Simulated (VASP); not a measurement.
SnBi3O3, 7 atoms in the cell. The structure is cubic, space group Pm-3m (No. 221). Conventional cell: a = 5.496 Å, b = 5.496 Å, c = 5.496 Å, α = 90.00°, β = 90.00°, γ = 90.00°. Sn (site symmetry m-3m) has 6 Bi at 2.75 Å as nearest neighbours. Around Bi (site symmetry 4/mmm) lie 2 Sn at 2.75 Å and 4 O at 2.75 Å. Around O (site symmetry 4/mmm) lie 4 Bi at 2.75 Å. The cell was built by a generator and needn't be a form met in nature. The cell isn't the ideal one: species swapped into the Ca3PCl3 type (Pm-3m, No. 221).

* Program: VASP 6.6.1
* Task: single point
* Functional: PBE
* Potentials or basis: VASP PAW PBE potentials, release 64 (Sn_d, Bi_d, O)
* Cutoff: 520 eV
* k mesh: 4 × 4 × 4
* Occupations: gaussian, width 0.1 eV
* Spin: no spin polarisation
* Dipole correction: no
* Further INCAR settings: ALGO = Normal; EDIFF = 1e-06; NBANDS = 48

Potentials or basis: VASP PAW PBE potentials, release 64 (Sn_d, Bi_d, O).

Run with:

```bash
$ cat potpaw_PBE.64/Sn_d/POTCAR potpaw_PBE.64/Bi_d/POTCAR potpaw_PBE.64/O/POTCAR > POTCAR
$ mpirun -np 1 vasp_std > vasp.out
```

Hardware: 1 thread of Intel(R) Xeon(R) Platinum 8488C (Sapphire Rapids), on a shared host.

Q: How long does it take, and how much memory?

A: Wall time 91 s on 1 thread of Intel(R) Xeon(R) Platinum 8488C (Sapphire Rapids) (shared host), peak memory 0.29 GiB. Counts: scf iterations 17, k points 10.
